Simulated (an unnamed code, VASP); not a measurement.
**Cross-check of Ga7P7H18 (GaP wire along [111], 14 atoms a period, H-terminated) between VASP and the unnamed code**

Wanted: the spread between two codes on one cell, functional and k mesh. Of the first pair: The structure shown is the start of the unnamed-code relaxation below; VASP solves that cell, so the two are compared at the walk's first step.

Main program and level: unnamed code; plane waves, with VASP 6.6.1 beside it; PBE.

### 1. The structure

The cell holds 32 atoms: 7 Ga, 7 P and 18 H. Its edges and angles: a = 13.276 Å, b = 14.137 Å, c = 9.544 Å, α = 90.0°, β = 90.0°, γ = 90.0°. Vacuum lies along a and b. The structure's axis is c.

### 2. The unnamed code: relaxation, PBE

The unnamed code runs on its PAW soft_1 files.

The two programs are compared at the cell with which this relaxation starts, whose forces are those of its first step.

The input, input.yaml:

```yaml
crystal:
  lattice:
    - [13.276, 0.0, 0.0]
    - [0.0, 14.137, 0.0]
    - [0.0, 0.0, 9.5435999497]
  atoms:
    - { symbol: Ga, position: [0.50001083, 0.504993023, 0.0] }
    - { symbol: P, position: [0.50001083, 0.504993023, 0.25] }
    - { symbol: H, position: [0.256101235, 0.478119931, 0.278148008] }
    - { symbol: H, position: [0.353273923, 0.320062534, 0.278148008] }
    - { symbol: H, position: [0.402838143, 0.716796604, 0.278148008] }
    - { symbol: H, position: [0.597183517, 0.716796604, 0.278148008] }
    - { symbol: H, position: [0.646747737, 0.320062534, 0.278148008] }
    - { symbol: H, position: [0.743920425, 0.478119931, 0.278148008] }
    - { symbol: Ga, position: [0.353273923, 0.425434132, 0.333333333] }
    - { symbol: Ga, position: [0.50001083, 0.664110805, 0.333333333] }
    - { symbol: Ga, position: [0.646747737, 0.425434132, 0.333333333] }
    - { symbol: P, position: [0.353273923, 0.425434132, 0.583333333] }
    - { symbol: P, position: [0.50001083, 0.664110805, 0.583333333] }
    - { symbol: P, position: [0.646747737, 0.425434132, 0.583333333] }
    - { symbol: H, position: [0.256101235, 0.637237713, 0.611481341] }
    - { symbol: H, position: [0.50001083, 0.240503643, 0.611481341] }
    - { symbol: H, position: [0.743920425, 0.637237713, 0.611481341] }
    - { symbol: H, position: [0.26532649, 0.377750149, 0.633279545] }
    - { symbol: H, position: [0.50001083, 0.75947877, 0.633279545] }
    - { symbol: H, position: [0.73469517, 0.377750149, 0.633279545] }
    - { symbol: Ga, position: [0.353273923, 0.584551914, 0.666666667] }
    - { symbol: Ga, position: [0.50001083, 0.345875241, 0.666666667] }
    - { symbol: Ga, position: [0.646747737, 0.584551914, 0.666666667] }
    - { symbol: P, position: [0.353273923, 0.584551914, 0.916666667] }
    - { symbol: P, position: [0.50001083, 0.345875241, 0.916666667] }
    - { symbol: P, position: [0.646747737, 0.584551914, 0.916666667] }
    - { symbol: H, position: [0.26532649, 0.536867931, 0.966612879] }
    - { symbol: H, position: [0.353273923, 0.679919879, 0.966612879] }
    - { symbol: H, position: [0.412063398, 0.298191258, 0.966612879] }
    - { symbol: H, position: [0.587958262, 0.298191258, 0.966612879] }
    - { symbol: H, position: [0.646747737, 0.679919879, 0.966612879] }
    - { symbol: H, position: [0.73469517, 0.536867931, 0.966612879] }
kpoints:
  mp_grid: { grid: [1, 1, 9] }
scf:
  occupations: { method: fermi_dirac, width: 0.05 }
hamiltonian:
  xc: pbe
  pseudopotentials: { kind: paw, paw: { folder: soft_1 } }
relax:
  cell: { fix: [a, b, alpha, beta, gamma] }
  max_steps: 45
  f_tol: 0.03
```

Started as:

```bash
dft run input.yaml --threads 4 --pin off --max-ram 16384MiB --backend cpu --events-out ev --progress --plain --runs-dir out
```

Numbers of over 12 decimals in the logs are rounded to 6 here.

Log:

```text
Engine: dft, aarch64-unknown-linux-gnu
Pseudopotentials: kind: paw
Pseudopotential: Ga, paw, valence charge 13, recommended cutoff 420 eV (normal), soft_1/Ga.paw
Pseudopotential: P, paw, valence charge 5, recommended cutoff 420 eV (normal), soft_1/P.paw
Pseudopotential: H, paw, valence charge 1, recommended cutoff 420 eV (normal), soft_1/H.paw
Functional definition: PBE
  parameter kappa = 0.804
  parameter beta = 0.066725
  exchange = pbe_x(kappa = kappa, mu = beta*pi^2/3)
  correlation = pbe_c(beta = beta)
Crystal: 32 atoms, lattice volume = 1791.170 Å³
Basis set: ecut = 420 eV, 35037 PW (Γ), exchange–correlation on 180×192×128 points (8 copies of the dense FFT grid, shifted against one another)
Bands: 104, of which v1, the nominal top of the filled ones, is band 72 counted from 1 (71 counted from 0)
Symmetry: 2 space group operations
Space group: Pm (ITA 6), of the structure as read, at distance tolerance 1.2e-4 Å
k-points: 5 of 9 (time reversal used)
Non-local potential: Ga, projectors of the file, l = 0: 2, l = 1: 2, l = 2: 3, l = 3: 1
Non-local potential: P, projectors of the file, l = 0: 2, l = 1: 2, l = 2: 1
Non-local potential: H, projectors of the file, l = 0: 2, l = 1: 1
PAW form: soft (Blöchl's): semilocal exchange-correlation on the pseudo side does not see the compensation charge
PAW one-centre angular grid: Ga, 590 points (default); XC on 64 Gauss nodes
PAW one-centre angular grid: P, 110 points (default); XC on 64 Gauss nodes
PAW one-centre angular grid: H, 110 points (default); XC on 64 Gauss nodes
Initial density: superposition of atomic densities (neutral atoms: chi_scale 0, normalization atom)
Initial wavefunctions: pseudopotential atomic-orbital guess
Functional: x = pbe(κ = 0.804, μ = 0.219515), c = pbe(β = 0.066725)
SCF iter   1: F=—  HF=-32063.845006 eV  |F-HF|=—  |Δ(HF+E_count)|=         —  Δρ=3.39e-2  dr2=2.05e1  ethr=3.10e-3  ⟨swp⟩=9.2  Hψ=2911  notcnv=0  defer=25
preconditioner: auto → Resta (q_TF=auto, 1.792 Å⁻¹)  ε∞=1.6  [insulator: Δε(μ)=4.044 eV  Ē_g=13.972 eV  σ=0.050 eV  W_gap=1.00  n_scr=170 (ndim 8)  ℏωp=10.5 eV  f_vac=0.636  D(μ)=0.00/eV (n_scr^D=0)  ε∞_Penn≈1.6  vacuum switching on, ρ_ref=1.4e-2 e/Å³]
SCF iter   2: F=—  HF=-32057.987507 eV  |F-HF|=—  |Δ(HF+E_count)|=    5.86e0  Δρ=1.48e-2  dr2=3.41e0  ethr=3.10e-3  ⟨swp⟩=3.4  Hψ=1007  notcnv=0  defer=131
SCF iter   3: F=—  HF=-32057.211032 eV  |F-HF|=—  |Δ(HF+E_count)|=   7.76e-1  Δρ=3.70e-3  dr2=5.12e-1  ethr=2.37e-3  ⟨swp⟩=3.2  Hψ=1204  notcnv=0  defer=139
SCF iter   4: F=—  HF=-32057.036238 eV  |F-HF|=—  |Δ(HF+E_count)|=   1.75e-1  Δρ=1.37e-3  dr2=2.12e-2  ethr=3.55e-4  ⟨swp⟩=3.8  Hψ=796  notcnv=0  defer=139
SCF iter   5: F=—  HF=-32057.038260 eV  |F-HF|=—  |Δ(HF+E_count)|=   2.02e-3  Δρ=3.70e-4  dr2=1.85e-3  ethr=1.47e-5  ⟨swp⟩=2.0  Hψ=972  notcnv=0  defer=139
SCF iter   6: F=—  HF=-32057.038323 eV  |F-HF|=—  |Δ(HF+E_count)|=   6.35e-5  Δρ=1.25e-4  dr2=2.04e-4  ethr=1.29e-6  ⟨swp⟩=2.0  Hψ=741  notcnv=0  defer=139
SCF iter   7: F=—  HF=-32057.038444 eV  |F-HF|=—  |Δ(HF+E_count)|=   1.20e-4  Δρ=4.37e-5  dr2=3.43e-5  ethr=1.42e-7  ⟨swp⟩=2.0  Hψ=741  notcnv=0  defer=139
SCF iter   8: F=—  HF=-32057.038552 eV  |F-HF|=—  |Δ(HF+E_count)|=   1.08e-4  Δρ=1.35e-5  dr2=2.58e-6  ethr=2.38e-8  ⟨swp⟩=2.0  Hψ=641  notcnv=0  defer=139
SCF iter   9: F=—  HF=-32057.038554 eV  |F-HF|=—  |Δ(HF+E_count)|=   2.15e-6  Δρ=4.43e-6  dr2=4.81e-7  ethr=1.79e-9  ⟨swp⟩=2.0  Hψ=716  notcnv=0  defer=139
SCF iter  10: F=-32057.038554 eV  HF=-32057.038554 eV  |F-HF|=8.29e-10  |Δ(HF+E_count)|=   3.98e-7  Δρ=1.62e-6  dr2=7.23e-8  ethr=6.94e-11  ⟨swp⟩=6.0  Hψ=1981  notcnv=0
SCF 1 converged in 10 iterations: F = -32057.038554 eV  dr2 = 7.23e-8
  greatest PAW one-centre occupation: 0.994 electrons in one spin orbital (limit 2), on the Ga atom at site 0 (counted from 0), in its partial waves of l = 2
relax step   1: F+E_penalty+E_count = -32057.03855438 eV  Δ(F+E_penalty+E_count) = +0.000e0 eV  max|allowed force component| = 1.581e0 eV/Å  Δτ_max = 0.0000 Å  P = -0.158 GPa  Ω = 1791.170 Å³  fix = [a, b, alpha, beta, gamma]  reactions: a -0.253, b -0.256 GPa; alpha -0.002 GPa/rad  (10 SCF iters, dr2 threshold 1.00e-7 eV, accepted)
[...]
relax step   6: F+E_penalty+E_count = -32058.14021931 eV  Δ(F+E_penalty+E_count) = -1.670e-3 eV  max|allowed force component| = 1.023e-2 eV/Å  Δτ_max = 0.0175 Å  P = +0.006 GPa  Ω = 1786.827 Å³  energy of the carried Pulay correction = +5.195e-4 eV  fix = [a, b, alpha, beta, gamma]  reactions: a +0.010, b +0.006 GPa; alpha -0.001 GPa/rad  (5 SCF iters, dr2 threshold 4.91e-7 eV, accepted)
[...]
relax step   7: F+E_penalty+E_count = -32058.13966124 eV  Δ(F+E_penalty+E_count) = +5.581e-4 eV  max|allowed force component| = 1.020e-2 eV/Å  Δτ_max = 0.0000 Å  P = +0.006 GPa  Ω = 1786.827 Å³  fix = [a, b, alpha, beta, gamma]  reactions: a +0.010, b +0.006 GPa; alpha -0.001 GPa/rad  stress off target by 2.73e-3 GPa on what of the cell is left free  SCF on the basis re-selected at this cell (its energy is not comparable with the rows above)  (5 SCF iters)
basis re-selected at this cell: Δ(F+E_penalty+E_count) = +5.581e-4 eV, ΔP = +0.000 GPa vs the last step (what re-selecting the basis moved, of the pressure what is left beyond the Pulay correction that the steps carried, after the strain that the cell walked since its last selection, with what the two solves' SCF thresholds leave and, on support functions, any second-order correction that the steps lacked; it is no m [...]
SCF converged after 5 iterations
Free energy (F): -32058.139661 eV
Harris-Foulkes:  -32058.139661 eV  (|F-HF|=1.09e-10)
Internal energy: -32058.139661 eV  (E = F + TS)
E sigma→0 (E₀):  -32058.139661 eV
Fermi energy:    -2.061246 eV
--- Per-component energies (eV) ---
  E_band       = -1769.519663
  E_kinetic    = 1494.321093
  E_local      = -41777.688597  (includes V_loc(G=0)·N_el)
  E_nonlocal   = -411.912720
  E_hartree    = 21430.308047
  E_xc         = -1106.498513
  E_vxc        = -1014.960630  (∫ρ·V_xc dr)
  E_paw        = -17859.865889  (= ΣΔE_a)
  E_vpaw       = -2919.878043  (= ΣTr[D̂ρ^β])
  E_aug_tail   = -0.018745  (compensation charges beyond the density's cutoff)
  E_ewald      = 6173.215663
  E_smearing   = -0.000000  (= −TS)
  E_closure    = 0.000000  (closes the sum)
  Σ components = -32058.139661   (vs F -32058.139661, Δ=0.00e0)
--- Forces (eV/Å), atoms counted from 1 ---
  atom   1  Ga     0.00000000    -0.00013456     0.00597743
  atom   2  P     -0.00000000     0.00010985    -0.00941926
  atom   3  H     -0.00399738     0.00058078     0.00116717
  atom   4  H     -0.00128319    -0.00378645     0.00126996
  atom   5  H     -0.00259388     0.00310165     0.00121318
  atom   6  H      0.00259388     0.00310165     0.00121318
  atom   7  H      0.00128319    -0.00378645     0.00126996
  atom   8  H      0.00399738     0.00058078     0.00116717
  atom   9  Ga     0.00340260     0.00188190     0.00465001
  atom  10  Ga     0.00000000    -0.00385353     0.00475480
  atom  11  Ga    -0.00340260     0.00188190     0.00465001
  atom  12  P     -0.00146276    -0.00075660    -0.01002016
  atom  13  P     -0.00000000     0.00170934    -0.01020460
  atom  14  P      0.00146276    -0.00075660    -0.01002016
  atom  15  H      0.00088950    -0.00051174     0.00135949
  atom  16  H      0.00000000     0.00103557     0.00131226
  atom  17  H     -0.00088950    -0.00051174     0.00135949
  atom  18  H     -0.00334062    -0.00191956     0.00127915
  atom  19  H      0.00000000     0.00383708     0.00122475
  atom  20  H      0.00334062    -0.00191956     0.00127915
  atom  21  Ga    -0.00057095     0.00020060     0.00104553
  atom  22  Ga     0.00000000    -0.00057027     0.00081993
  atom  23  Ga     0.00057095     0.00020060     0.00104553
  atom  24  P      0.00585986    -0.00343865    -0.00256768
  atom  25  P     -0.00000000     0.00713615    -0.00238150
  atom  26  P     -0.00585986    -0.00343865    -0.00256768
  atom  27  H     -0.00418032    -0.00292009     0.00148718
  atom  28  H      0.00064864     0.00506983     0.00155490
  atom  29  H     -0.00469983    -0.00213655     0.00152123
  atom  30  H      0.00469983    -0.00213655     0.00152123
  atom  31  H     -0.00064864     0.00506983     0.00155490
  atom  32  H      0.00418032    -0.00292009     0.00148718
  max |Σ_I F_I| component: 3.73e-6 eV/Å
--- Stress (GPa, compression-positive) ---
        0.010007       0.000000       0.000000
        0.000000       0.005687       0.000574
        0.000000       0.000574       0.002731
  P = ⅓ Tr σ = 0.0061 GPa (0.061 kbar)
--- Relaxed structure (6 steps of the walk, 6 accepted, 1 SCFs on fresh bases) ---
  F+E_penalty+E_count = -32058.13966124 eV   max|allowed force component| = 1.020e-2 eV/Å   (the final SCF, on the basis selected at the relaxed cell)
  cell:  # Å, volume = 1786.8272 Å³
    - [13.276, 0.0, 0.0]
    - [0.0, 14.137, 0]
    - [0.0, 0, 9.520463]
  atoms:
    - { symbol: Ga, position: [0.50001083, 0.505051, 0.027844] }
    - { symbol: P, position: [0.50001083, 0.504953, 0.269431] }
    - { symbol: H, position: [0.253441, 0.483136, 0.277542] }
    - { symbol: H, position: [0.356693, 0.315264, 0.277681] }
    - { symbol: H, position: [0.396778, 0.716332, 0.277526] }
    - { symbol: H, position: [0.603244, 0.716332, 0.277526] }
    - { symbol: H, position: [0.643329, 0.315264, 0.277681] }
    - { symbol: H, position: [0.746581, 0.483136, 0.277542] }
    - { symbol: Ga, position: [0.346529, 0.421718, 0.321920] }
    - { symbol: Ga, position: [0.50001083, 0.671423, 0.321908] }
    - { symbol: Ga, position: [0.653492, 0.421718, 0.321920] }
    - { symbol: P, position: [0.359279, 0.428696, 0.577259] }
    - { symbol: P, position: [0.50001083, 0.657640, 0.577236] }
    - { symbol: P, position: [0.640742, 0.428696, 0.577259] }
    - { symbol: H, position: [0.249253, 0.640904, 0.618387] }
    - { symbol: H, position: [0.50001083, 0.233102, 0.618472] }
    - { symbol: H, position: [0.750768, 0.640904, 0.618387] }
    - { symbol: H, position: [0.273771, 0.382336, 0.635757] }
    - { symbol: H, position: [0.50001083, 0.750378, 0.635669] }
    - { symbol: H, position: [0.726250, 0.382336, 0.635757] }
    - { symbol: Ga, position: [0.348248, 0.587318, 0.656136] }
    - { symbol: Ga, position: [0.50001083, 0.340437, 0.656184] }
    - { symbol: Ga, position: [0.651773, 0.587318, 0.656136] }
    - { symbol: P, position: [0.361104, 0.580358, 0.911376] }
    - { symbol: P, position: [0.50001083, 0.354402, 0.911393] }
    - { symbol: P, position: [0.638917, 0.580358, 0.911376] }
    - { symbol: H, position: [0.272599, 0.540838, 0.971278] }
    - { symbol: H, position: [0.353298, 0.672115, 0.971218] }
    - { symbol: H, position: [0.419306, 0.302180, 0.971277] }
    - { symbol: H, position: [0.580716, 0.302180, 0.971277] }
    - { symbol: H, position: [0.646723, 0.672115, 0.971218] }
    - { symbol: H, position: [0.727423, 0.540838, 0.971278] }
```

It took 2.8 min on 4 threads of Arm Neoverse V1, shared host; peak memory 3.5 GiB.

In the SCF lines HF is the Harris–Foulkes energy and dr2 the Hartree energy of the density residual, in eV; the loop may stop once dr2 is under the threshold and the program's other checks hold. Hψ counts applications of the Hamiltonian.

### 3. VASP: single point, PBE, start cell, pair 1

The same cell, functional, mesh and smearing now go to VASP, with its own data sets.

Lines of VASP's logs that name or quote its potential files are left out.

The input, INCAR:

```
SYSTEM = Ga7P7H18
PREC = Accurate
ENCUT = 400
EDIFF = 1E-06
NELM = 120
ISMEAR = -1
SIGMA = 0.05
LREAL = Auto
ALGO = Normal
GGA = PE
NBANDS = 96
LORBIT = 11
LWAVE = .FALSE.
LCHARG = .FALSE.
ISIF = 2
LASPH = .TRUE.
GGA_COMPAT = .FALSE.
EFERMI = MIDGAP
KPAR = 4
```

The input, POSCAR:

```
Ga7P7H18
1.0
   13.2760000000      0.0000000000      0.0000000000
    0.0000000000     14.1370000000      0.0000000000
    0.0000000000      0.0000000000      9.5436000000
Ga P H
7 7 18
Direct
    0.5000108466      0.5049929971      0.0000000000
    0.3532739530      0.4254341091      0.3333333333
    0.5000108466      0.6641107731      0.3333333333
    0.6467477403      0.4254341091      0.3333333333
    0.3532739530      0.5845518851      0.6666666667
    0.5000108466      0.3458752211      0.6666666667
    0.6467477403      0.5845518851      0.6666666667
    0.5000108466      0.5049929971      0.2500000000
    0.3532739530      0.4254341091      0.5833333333
    0.5000108466      0.6641107731      0.5833333333
    0.6467477403      0.4254341091      0.5833333333
    0.3532739530      0.5845518851      0.9166666667
    0.5000108466      0.3458752211      0.9166666667
    0.6467477403      0.5845518851      0.9166666667
    0.2561012353      0.4781198981      0.2781479735
    0.3532739530      0.3200625309      0.2781479735
    0.4028381290      0.7167966329      0.2781479735
    0.5971834890      0.7167966329      0.2781479735
    0.6467477403      0.3200625309      0.2781479735
    0.7439204580      0.4781198981      0.2781479735
    0.2561012353      0.6372377449      0.6114813068
    0.5000108466      0.2405036429      0.6114813068
    0.7439204580      0.6372377449      0.6114813068
    0.2653264538      0.3777501592      0.6332795800
    0.5000108466      0.7594787437      0.6332795800
    0.7346951642      0.3777501592      0.6332795800
    0.2653264538      0.5368679352      0.9666129134
    0.3532739530      0.6799198557      0.9666129134
    0.4120634227      0.2981912711      0.9666129134
    0.5879582706      0.2981912711      0.9666129134
    0.6467477403      0.6799198557      0.9666129134
    0.7346951642      0.5368679352      0.9666129134
```

The input, KPOINTS:

```
Automatic mesh
0
Gamma
1 1 9
0 0 0
```

PAW data sets: Ga_d, P and H (PBE family, release 64).

Started as:

```bash
mpirun -np 4 vasp_std
```

Log:

```text
[banner, memory and clock lines left out]
running    4 mpi-ranks, on    1 nodes
[...]
LDA part: xc-table for (Slater+PW92), standard interpolation
 POSCAR, INCAR and KPOINTS ok, starting setup
[...]
entering main loop
       N       E                     dE             d eps       ncg     rms          rms(c)
DAV:   1     0.844776993612E+03    0.84478E+03   -0.49833E+04  1168   0.996E+02
DAV:   2    -0.104253931076E+02   -0.85520E+03   -0.82691E+03  1328   0.255E+02
DAV:   3    -0.119289916372E+03   -0.10886E+03   -0.10821E+03  1192   0.955E+01
DAV:   4    -0.126279528187E+03   -0.69896E+01   -0.69718E+01  1360   0.276E+01
[...]
DAV:  25    -0.119209011670E+03   -0.22611E-05   -0.13449E-07   816   0.296E-03    0.328E-04
DAV:  26    -0.119209012916E+03   -0.12462E-05   -0.92330E-08   784   0.123E-03    0.155E-04
DAV:  27    -0.119209013632E+03   -0.71600E-06   -0.58588E-08   784   0.125E-03
   1 F= -.11920901E+03 E0= -.11920901E+03  d E =-.897672E-13
```

From OUTCAR (step 3):

```text
  Total       -4.3478436     -4.3812790     -0.9720481      0.0000000      0.0167723      0.0000000
  in kB       -3.8890880     -3.9189955     -0.8694841      0.0000000      0.0150026      0.0000000
  external PRESSURE =      -2.8925225 kB  Pullay stress =       0.0000000 kB

 POSITION                                       TOTAL-FORCE (eV/Angst)
 -----------------------------------------------------------------------------------
      6.63814      7.13909      0.00000         0.000000      0.002051      1.591601
      4.69007      6.01436      3.18120        -0.434531     -0.246583     -0.893610
      6.63814      9.38853      3.18120         0.000000      0.502421     -0.892226
      8.58622      6.01436      3.18120         0.434531     -0.246583     -0.893610
      4.69007      8.26381      6.36240        -0.740426      0.430776     -0.614160
      6.63814      4.88964      6.36240         0.000000     -0.847725     -0.610926
      8.58622      8.26381      6.36240         0.740426      0.430776     -0.614160
      6.63814      7.13909      2.38590         0.000000     -0.002656      0.605341
      4.69007      6.01436      5.56710         0.658068      0.378694      0.317794
      6.63814      9.38853      5.56710         0.000000     -0.762742      0.318447
      8.58622      6.01436      5.56710        -0.658068      0.378694      0.317794
      4.69007      8.26381      8.74830         0.367102     -0.212263     -0.470022
      6.63814      4.88964      8.74830         0.000000      0.424537     -0.469662
      8.58622      8.26381      8.74830        -0.367102     -0.212263     -0.470022
[...]
-----------------------------------------------------------------------------------
    total drift:                                0.000093     -0.003017      0.001221

  FREE ENERGIE OF THE ION-ELECTRON SYSTEM (eV)
  ---------------------------------------------------
  free  energy   TOTEN  =      -119.2090136323 eV

  energy  without entropy=     -119.2090136323  energy(sigma->0) =     -119.20901363

[... 3 further parts left out ...]
[key lines of the parts left out:]
E-fermi :  -2.4873
```

### 4. Side by side

Known differences besides the potentials themselves: the cutoff is 420 eV in the unnamed code and 400 eV in VASP (PREC = Accurate, projectors in real space). Total energies have different zeros and are not compared.

Forces on 7 of the 32 atoms, those with the largest forces and the largest differences (eV/Å; atoms numbered as in POSCAR):

```csv
atom,"unnamed code x, y, z","VASP x, y, z"
Ga1,"0.000, 0.002, 1.581","0.000, 0.002, 1.592"
Ga2,"-0.422, -0.240, -0.873","-0.435, -0.247, -0.894"
Ga3,"0.000, 0.489, -0.870","0.000, 0.502, -0.892"
Ga4,"0.422, -0.240, -0.873","0.435, -0.247, -0.894"
Ga5,"-0.725, 0.424, -0.601","-0.740, 0.431, -0.614"
Ga6,"0.000, -0.833, -0.599","0.000, -0.848, -0.611"
Ga7,"0.725, 0.424, -0.601","0.740, 0.431, -0.614"
```

The forces differ by 10 meV/Å r.m.s., which is 2.6 % of the r.m.s. force of 0.393 eV/Å (both taken over all components).

### 5. The unnamed code: relaxation, PBE

This run makes the geometry at which the two programs are then compared. The cell compared in this pair holds 1786.83 Å³, against 1791.17 Å³ for the pair before.

The structure compared here is the end of the unnamed-code relaxation.

This is the run of step 2 again, met here at its other cell.

[end of part 1 of 2]

[Lines on the potential files, build, host, timing and source positions are cut from VASP's logs without a mark.]

[Logs are printed without paths, hosts, clocks, repeated set-up lines and the standing remarks that a program may print on its own settings, such as how far it seeks lower states.]

[Hosts, paths, dates, database ids (printed as entryN), source tags and the programs' standing remarks are cut or masked in the printed files.]

[VASP runs that did not converge can be left out without a line of their own.]
